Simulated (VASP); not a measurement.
A 63-atom supercell of AlAs (zinc blende) holds Al vacancy in charge state -2. It is relaxed twice, with the total moment held at 1 and at 3 μB. Computed with PBE GGA, VASP's PBE PAW potentials (set 64) (plane waves; VASP 6.6.1). Settings: PREC = Normal, LREAL = Auto, ISYM = 0, NELECT = 255.0, EDIFF = 1E-5, 400 eV cut-off, 1×1×1 Γ-centred mesh, Gaussian smearing of 0.050 eV, potentials Al As.

The cell is charged, with a uniform compensating background. The supercell is sampled at Γ alone, which is coarse: total energies, pressure and levels can be off, energies of defects by several tenths of an eV.

Task: Which spin state lies lower, and by how much?

Result: The state with 1 μB lies lower, by 0.94 eV.

The cell is a supercell with a defect, built from AlAs (zinc blende).
